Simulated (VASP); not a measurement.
# Ag5F in VASP: single point with PBE

Aim: the single point of Ag5F with PBE.

All numbers are computed with VASP 6.6.1; they aren't measurements. Logs are shortened: lines on timing, memory, paths and dates and some standing lists are left out, and cuts for length are marked.

## 1. The cell of the first run

The cell holds a slab with vacuum, 6 atoms: a = 2.892 Å, b = 2.892 Å, c = 28.445 Å, α = 90.00°, β = 90.00°, γ = 60.00°.

## 2. Single point, PBE

INCAR

```
PREC = Accurate
ENCUT = 520
EDIFF = 1E-6
ISMEAR = -1
SIGMA = 0.1
LREAL = F
LASPH = T
NELM = 60
ALGO = Normal
ISIF = 2
LWAVE = F
LCHARG = T
LDIPOL = T
IDIPOL = 3
DIPOL = 0.5 0.5 0.495
GGA = PE
LELF = T
LVHAR = T
LVACPOTAV = T
NBANDS = 40
```

KPOINTS

```
regular mesh
0
Gamma
  12 12 1
```

POSCAR

```
Ag5F
1.0
    2.8920667351      0.0000000000      0.0000000000
    1.4460333675      2.5046032620      0.0000000000
    0.0000000000      0.0000000000     28.4454504039
Ag F
5 1
Direct
    0.6666666667      0.6666666667      0.2917865557
    0.0000000000      0.0000000000      0.3748002738
    0.3333333333      0.3333333333      0.4578139919
    0.6666666667      0.6666666667      0.5425825441
    0.0000000000      0.0000000000      0.6247142851
    0.3333333333      0.3333333333      0.6765062100
```

Potentials or basis: VASP PAW PBE potentials, release 64 (Ag, F).

Started as:

```
cat potpaw_PBE.64/Ag/POTCAR potpaw_PBE.64/F/POTCAR > POTCAR
mpirun -np 1 vasp_std > vasp.out
```

OUTCAR:

```text
PREC = Accurate
   ENCUT = 520
   EDIFF = 1E-6
   ISMEAR = -1
   LREAL = F
   LASPH = T
   NELM = 60
   ISIF = 2
   GGA = PE

 ion  position               nearest neighbor table
   1  0.667  0.667  0.292-   2 2.89   2 2.89   2 2.89
   2  0.000  0.000  0.375-   1 2.89   3 2.89   1 2.89   3 2.89   1 2.89   3 2.89
   3  0.333  0.333  0.458-   2 2.89   2 2.89   2 2.89   4 2.93   4 2.93   4 2.93
   4  0.667  0.667  0.543-   5 2.87   5 2.87   5 2.87   3 2.93   3 2.93   3 2.93
   5  0.000  0.000  0.625-   6 2.23   6 2.23   6 2.23   4 2.87   4 2.87   4 2.87
   6  0.333  0.333  0.677-   5 2.23   5 2.23   5 2.23

  LATTYP: Found a hexagonal cell.
 ALAT       =     2.8920667350
 C/A-ratio  =     9.8356825793

  Lattice vectors:

 A1 = (  -1.4460333675,  -2.5046032620,   0.0000000000)
 A2 = (   2.8920667351,   0.0000000000,   0.0000000000)
 A3 = (   0.0000000000,   0.0000000000,  28.4454504039)

Analysis of symmetry for initial positions (statically):
=====================================================================
 Subroutine PRICEL returns:
 Original cell was already a primitive cell.

 Routine SETGRP: Setting up the symmetry group for a
 hexagonal supercell.

 Subroutine GETGRP returns: Found  6 space group operations
 (whereof  6 operations were pure point group operations)
 out of a pool of 24 trial point group operations.

The static configuration has the point symmetry C_3v.

Analysis of symmetry for dynamics (positions and initial velocities):
=====================================================================
 Subroutine PRICEL returns:
 Original cell was already a primitive cell.

 Routine SETGRP: Setting up the symmetry group for a
 hexagonal supercell.

 Subroutine GETGRP returns: Found  6 space group operations
 (whereof  6 operations were pure point group operations)
 out of a pool of 24 trial point group operations.

The dynamic configuration has the point symmetry C_3v.

 Subroutine INISYM returns: Found  6 space group operations
 (whereof  6 operations are pure point group operations),
 and found     1 'primitive' translations

----------------------------------------------------------------------------------------

                                     Primitive cell

  volume of cell :     206.0440

  direct lattice vectors                    reciprocal lattice vectors
     2.892066735  0.000000000  0.000000000     0.345773487 -0.199632416  0.000000000
     1.446033368  2.504603262  0.000000000     0.000000000  0.399264832  0.000000000
     0.000000000  0.000000000 28.445450404     0.000000000  0.000000000  0.035155007

  length of vectors
     2.892066735  2.892066735 28.445450404     0.399264832  0.399264832  0.035155007

  position of ions in fractional coordinates (direct lattice)
     0.666666667  0.666666667  0.291786556
     0.000000000  0.000000000  0.374800274
     0.333333333  0.333333333  0.457813992
     0.666666667  0.666666667  0.542582544
     0.000000000  0.000000000  0.624714285
     0.333333333  0.333333333  0.676506210

  ion indices of the primitive-cell ions
   primitive index   ion index
                 1           1
                 2           2
                 3           3
                 4           4
                 5           5
                 6           6

----------------------------------------------------------------------------------------

 KPOINTS: regular mesh

Automatic generation of k-mesh.
 Grid dimensions read from file:
 generate k-points for:   12   12    1

 Generating k-lattice:

  Cartesian coordinates                     Fractional coordinates (reciprocal lattice)
     0.028814457 -0.016636035  0.000000000     0.083333333 -0.000000000  0.000000000
     0.000000000  0.033272069  0.000000000     0.000000000  0.083333333  0.000000000
     0.000000000  0.000000000  0.035155007     0.000000000  0.000000000  1.000000000

  Length of vectors
     0.033272069  0.033272069  0.035155007

  Shift w.r.t. Gamma in fractional coordinates (k-lattice)
     0.000000000  0.000000000  0.000000000

 Subroutine IBZKPT returns following result:
 ===========================================

 Found     19 irreducible k-points:

 Following reciprocal coordinates:
            Coordinates               Weight
  0.000000  0.000000  0.000000      1.000000
  0.083333 -0.000000  0.000000      6.000000
  0.166667 -0.000000  0.000000      6.000000
  0.250000 -0.000000  0.000000      6.000000
  0.333333 -0.000000  0.000000      6.000000
  0.416667  0.000000  0.000000      6.000000
[... 11 lines left out ...]
 -0.416667  0.250000  0.000000     12.000000
 -0.333333  0.333333  0.000000      2.000000
   k-points           NKPTS =     19   k-points in BZ     NKDIM =     19   number of bands    NBANDS=     40
   number of dos      NEDOS =    301   number of ions     NIONS =      6
   total plane-waves  NPLWV = 124416
   dimension x,y,z NGX =    24 NGY =   24 NGZ =  216
   dimension x,y,z NGXF=    48 NGYF=   48 NGZF=  432
   ions per type =               5   1
   NGX,Y,Z   is equivalent  to a cutoff of  13.80, 13.80, 12.62 a.u.
   NGXF,Y,Z  is equivalent  to a cutoff of  27.59, 27.59, 25.25 a.u.
 SYSTEM =  unknown system
   PREC   = accura    normal or accurate (medium, high low for compatibility)
   ISTART =      0    job   : 0-new  1-cont  2-samecut
   ICHARG =      2    charge: 1-file 2-atom 10-const
   ISPIN  =      1    spin polarized calculation?
   LNONCOLLINEAR =      F non collinear calculations
   LSORBIT =      F    spin-orbit coupling
   LASPH  =      T    aspherical Exc in radial PAW
   ENCUT  =  520.0 eV  38.22 Ry    6.18 a.u.   5.38  5.38 52.89*2*pi/ulx,y,z
   NELM   =     60;   NELMIN=  2; NELMDL= -5     # of ELM steps
   EDIFF  = 0.1E-05   stopping-criterion for ELM
   LREAL  =      F    real-space projection
   EDIFFG = 0.1E-04   stopping-criterion for IOM
   NSW    =      0    number of steps for IOM
   IBRION =     -1    ionic relax: 0-MD 1-quasi-New 2-CG
   NFREE  =      0    steps in history (QN), initial steepest desc. (CG)
   ISIF   =      2    stress and relaxation
   ISYM   =      2    0-nonsym 1-usesym 2-fastsym
   POTIM  = 0.5000    time-step for ionic-motion
   TEBEG  =    0.0;   TEEND  =   0.0 temperature during run
   PSTRESS=    0.0 pullay stress
   NELECT =      62.0000    total number of electrons
   NUPDOWN=      -1.0000    fix difference up-down
   EMIN   =  10.00;   EMAX   =-10.00  energy-range for DOS
   EFERMI =   0.00;   METHOD = LEGACY
   ISMEAR =    -1;   SIGMA  =   0.10  broadening in eV -4-tet -1-fermi 0-gaus
   EFERMI_NEDOS =   21; number of points for ismear=-14 and -15
   IALGO  =     38    algorithm
   IMIX   =      4    mixing-type and parameters
     AMIX     =   0.40;   BMIX     =  1.00
     AMIX_MAG =   1.60;   BMIX_MAG =  1.00
  volume/ion in A,a.u.               =      34.34       231.74
  Fermi-wavevector in a.u.,A,eV,Ry     =   1.097031  2.073087 16.374284  1.203476
  Thomas-Fermi vector in A             =   2.233383
   LORBIT       =      0    0 simple, 1 ext, 2 COOP (PROOUT), +10 PAW based schemes
   GGA     = PE    functional components
   LHFCALC =     F    Hartree Fock is set to
   AEXX    =    0.0000 exact exchange contribution
   IVDW    =     0    specifies the selected vdW correction
   LEPSILON=     F    determine dielectric tensor
   LRPA    =     F    only Hartree local field effects (RPA)
 non-spin polarized calculation
  energy-cutoff  :      520.00
  volume of cell :      206.04
 maximum number of plane-waves:      5649
 NGX is ok and might be reduce to    24
   NGX = 11   NGY = 11   NGZ =105

 dipolmoment           0.000000      0.000000     -0.000654 electrons x Angstroem

 number of electron      61.9999994 magnetization

 dipolmoment           0.000000      0.000000      0.207843 electrons x Angstroem

 Free energy of the ion-electron system (eV)
  ---------------------------------------------------
  ext. energy  EPLUGINS =         0.00000000
  ---------------------------------------------------
  free energy    TOTEN  =       -16.38328483 eV

  energy without entropy =      -16.33115257  energy(sigma->0) =      -16.35721870

 E-fermi :  -0.5571     XC(G=0):  -5.9899

 val. band max:       -0.6065068414   @ k =   0.5000   0.0833   0.0000
 cond. band min:      -0.4033744352   @ k =   0.2500   0.0833   0.0000
 fundamental gap:      0.2031324062
 Fermi energy:        -0.5570666866

 k-point     1 :       0.0000    0.0000    0.0000
  band No.  band energies     occupation
      1     -21.6087      2.00000
      2      -7.9412      2.00000
      3      -7.2122      2.00000
      4      -6.8150      2.00000
      5      -6.6697      2.00000
      6      -6.2532      2.00000
[... 32 lines left out ...]
     39       7.6611      0.00000
     40       8.6404      0.00000

 k-point     2 :       0.0833   -0.0000    0.0000
  band No.  band energies     occupation
      1     -21.5867      2.00000
      2      -7.7537      2.00000
      3      -7.0357      2.00000
      4      -6.6887      2.00000
      5      -6.5228      2.00000
      6      -6.1319      2.00000
[... 32 lines left out ...]
     39       7.8359      0.00000
     40       8.7971      0.00000

 k-point     3 :       0.1667   -0.0000    0.0000
  band No.  band energies     occupation
      1     -21.5267      2.00000
      2      -7.2460      2.00000
      3      -6.6014      2.00000
      4      -6.4002      2.00000
      5      -6.1831      2.00000
      6      -5.8617      2.00000
[... 638 lines left out ...]
  band No.  band energies     occupation
      1     -21.2438      2.00000
      2      -6.3125      2.00000
      3      -6.1600      2.00000
      4      -6.0243      2.00000
      5      -5.9071      2.00000
      6      -5.8647      2.00000
[... 32 lines left out ...]
     39       6.7997      0.00000
     40       7.4605      0.00000

 k-point    19 :      -0.3333    0.3333    0.0000
  band No.  band energies     occupation
      1     -21.2324      2.00000
      2      -6.1056      2.00000
      3      -6.0996      2.00000
      4      -6.0864      2.00000
      5      -5.7965      2.00000
      6      -5.7705      2.00000
[... 32 lines left out ...]
     39       6.1723      0.00000
     40       7.2385      0.00000

------------------------ aborting loop because EDIFF is reached ----------------------------------------

  FORCE on cell =-STRESS in cart. coord.  units (eV):
  Direction    XX          YY          ZZ          XY          YZ          ZX
  --------------------------------------------------------------------------------------
  -------------------------------------------------------------------------------------
  Total        3.5306581      3.5306581      0.5051562     -0.0000000      0.0000000     -0.0000000
  in kB       27.4540348     27.4540348      3.9280426     -0.0000000      0.0000000     -0.0000000
  external PRESSURE =      19.6120374 kB  Pullay stress =       0.0000000 kB

 VOLUME and BASIS-vectors are now :
 -----------------------------------------------------------------------------
  energy-cutoff  :      520.00
  volume of cell :      206.04
      direct lattice vectors                 reciprocal lattice vectors
     2.892066735  0.000000000  0.000000000     0.345773487 -0.199632416  0.000000000
     1.446033368  2.504603262  0.000000000     0.000000000  0.399264832  0.000000000
     0.000000000  0.000000000 28.445450404     0.000000000  0.000000000  0.035155007

 POSITION                                       TOTAL-FORCE (eV/Angst)
 -----------------------------------------------------------------------------------
      2.89207      1.66974      8.30000        -0.000000      0.000000     -0.132938
      0.00000      0.00000     10.66136        -0.000000      0.000000      0.017391
      1.44603      0.83487     13.02273        -0.000000     -0.000000      0.119032
      2.89207      1.66974     15.43400        -0.000000      0.000000     -0.000758
      0.00000      0.00000     17.77028        -0.000000     -0.000000     -0.002968
      1.44603      0.83487     19.24352         0.000000      0.000000      0.000242
 -----------------------------------------------------------------------------------
    total drift:                                0.000000      0.000000      0.000466

  FREE ENERGIE OF THE ION-ELECTRON SYSTEM (eV)
  ---------------------------------------------------
  free  energy   TOTEN  =       -16.3832848291 eV

  energy  without entropy=      -16.3311525700  energy(sigma->0) =      -16.35721870

 vacuum level on the upper side and lower side of the slab         9.024         3.831
```

It took 4.6 min on 1 thread of Intel Xeon Platinum 8259CL at 2.50GHz (Skylake/Cascade Lake), shared host; peak memory 0.41 GiB.

Results:

```yaml
Free_energy: -16.3833 eV
Largest_force: 0.133 eV/Å
Band_gap_on_the_k_mesh: zero (bands 31 and 32 overlap by 4.06 eV)
```

Forces on the atoms (eV/Å):
```
Ag   0.000  0.000 -0.133
Ag   0.000  0.000  0.017
Ag   0.000  0.000  0.119
Ag   0.000  0.000 -0.001
Ag   0.000  0.000 -0.003
F    0.000  0.000  0.000
```

Levels at points of the mesh, in eV from the Fermi level:
```
           k point  band 29  band 30  band 31  band 32  band 33  band 34
(0.00, 0.00, 0.00)    -2.62    -2.53    -1.71    -0.46    -0.46    -0.20
(0.50, 0.00, 0.00)    -0.52     0.17     0.91     1.36     1.60     3.61
```
